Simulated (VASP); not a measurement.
Input:

```xyz
2
Lattice="0.0000 3.0963 3.0963 3.0963 0.0000 3.0963 3.0963 3.0963 0.0000" Properties=species:S:1:pos:R:3 pbc="T T T"
Hg    -0.0079    -0.0078    -0.0557
Se     4.6524     4.6523     4.7002
```

These are PBE GGA, VASP's PBE PAW potentials (set 64) (plane waves; VASP) values and carry that method's errors. Run with 300 eV cut-off, 6×6×6 Γ-centred mesh, Gaussian smearing of 0.10 eV, potentials Hg Se.

Problem. Give the stress tensor in GPa (positive for a compressed cell).

Solution. 
```
1.79  1.43  0.30
1.43  1.79  0.30
0.30  0.30  1.54
```
The pressure is its mean diagonal, 1.71 GPa.

The structure comes from a computed database's HgSe entry; how it stands against other phases isn't given here. The cell was not relaxed at this level.
